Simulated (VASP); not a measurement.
Calculation: PBE GGA, VASP's PBE PAW potentials (set 64) (plane waves; VASP).

VASP ran on this input.

**INCAR**
```
SYSTEM=Zn36O35
PREC=Normal; ENCUT=400; LREAL=Auto
LASPH=.TRUE.; ISYM=0; NELECT=644.0
EDIFF=1E-5; NELM=100; NELMIN=4
ALGO=Fast; LMAXMIX=4
ISMEAR=0; SIGMA=0.05
GGA=PE
IBRION=2; NSW=60; ISIF=2
EDIFFG=-0.03
LWAVE=.TRUE.; LCHARG=.FALSE.
```

POSCAR:
```
Zn36O35
1.0
  4.9323206973  -8.5430314063   0.0000000000
  4.9323206973   8.5430314063   0.0000000000
  0.0000000000   0.0000000000  10.5847754337
Zn O
36 35
Cart
  1.6441052550  -0.9492247626   2.6461938584
  1.6441052550   0.9492247626   0.0000000000
  1.6441052550  -0.9492247626   7.9385815753
  1.6441052550   0.9492247626   5.2923877169
  3.2882105100   1.8984495252   2.6461938584
  3.2882154423   3.7969075934   0.0000000000
  3.2882105100   1.8984495252   7.9385815753
  3.2882154423   3.7969075934   5.2923877169
  4.9323206973   4.7461323560   2.6461938584
  4.9323206973   6.6445818811   0.0000000000
  4.9323206973   4.7461323560   7.9385815753
  4.9323206973   6.6445818811   5.2923877169
  3.2882154423  -3.7969075934   2.6461938584
  3.2882105100  -1.8984495252   0.0000000000
  3.2882154423  -3.7969075934   7.9385815753
  3.2666020130  -1.8978942281   5.2594055566
  4.8984060602  -0.9917092578   2.6076864454
  4.9323206973   0.9492333056   0.0000000000
  4.9323206973  -0.9492333056   7.9385815753
  4.8823464240   0.9446713268   5.3289263616
  6.5764308846   1.8984495252   2.6461938584
  6.5764259523   3.7969075934   0.0000000000
  6.5764308846   1.8984495252   7.9385815753
  6.5764259523   3.7969075934   5.2923877169
  4.9323206973  -6.6445818811   2.6461938584
  4.9323206973  -4.7461323560   0.0000000000
  4.9323206973  -6.6445818811   7.9385815753
  4.9323206973  -4.7461323560   5.2923877169
  6.5764259523  -3.7969075934   2.6461938584
  6.5764308846  -1.8984495252   0.0000000000
  6.5764259523  -3.7969075934   7.9385815753
  6.5590543188  -1.8993294574   5.3326627874
  8.2205361396  -0.9492247626   2.6461938584
  8.2205361396   0.9492247626   0.0000000000
  8.2205361396  -0.9492247626   7.9385815753
  8.2205361396   0.9492247626   5.2923877169
  1.6441052550  -0.9492247626   4.6678859663
  1.6441052550   0.9492247626   2.0216921078
  1.6441052550  -0.9492247626   9.9602736831
  1.6441052550   0.9492247626   7.3140798247
  3.2882105100   1.8984495252   4.6678859663
  3.2882154423   3.7969075934   2.0216921078
  3.2882105100   1.8984495252   9.9602736831
  3.2882154423   3.7969075934   7.3140798247
  4.9323206973   4.7461323560   4.6678859663
  4.9323206973   6.6445818811   2.0216921078
  4.9323206973   4.7461323560   9.9602736831
  4.9323206973   6.6445818811   7.3140798247
  3.2882154423  -3.7969075934   4.6678859663
  3.2882105100  -1.8984495252   2.0216921078
  3.2882154423  -3.7969075934   9.9602736831
  3.2882105100  -1.8984495252   7.3140798247
  4.9323206973   0.9492333056   2.0216921078
  4.9323206973  -0.9492333056   9.9602736831
  4.9323206973   0.9492333056   7.3140798247
  6.5764308846   1.8984495252   4.6678859663
  6.5764259523   3.7969075934   2.0216921078
  6.5764308846   1.8984495252   9.9602736831
  6.5764259523   3.7969075934   7.3140798247
  4.9323206973  -6.6445818811   4.6678859663
  4.9323206973  -4.7461323560   2.0216921078
  4.9323206973  -6.6445818811   9.9602736831
  4.9323206973  -4.7461323560   7.3140798247
  6.5764259523  -3.7969075934   4.6678859663
  6.5764308846  -1.8984495252   2.0216921078
  6.5764259523  -3.7969075934   9.9602736831
  6.5764308846  -1.8984495252   7.3140798247
  8.2205361396  -0.9492247626   4.6678859663
  8.2205361396   0.9492247626   2.0216921078
  8.2205361396  -0.9492247626   9.9602736831
  8.2205361396   0.9492247626   7.3140798247
```

File KPOINTS:
```
Automatic
0
Gamma
 1 1 1
```

POTCAR, in this order: Zn O (PBE.64 set). Program: vasp_gam.

### Question
What will the output report for the largest plane-wave count and the FFT grid (NGX, NGY, NGZ)?

### Answer

```json
{
 "largest_plane_wave_count": "8073",
 "FFT grid (NGX, NGY, NGZ)": "48 × 48 × 54"
}
```

The cell is a supercell with a defect, built from ZnO (wurtzite): vac_O, charge -2. The run is not spin-polarised, so no state with unpaired spins was tried.
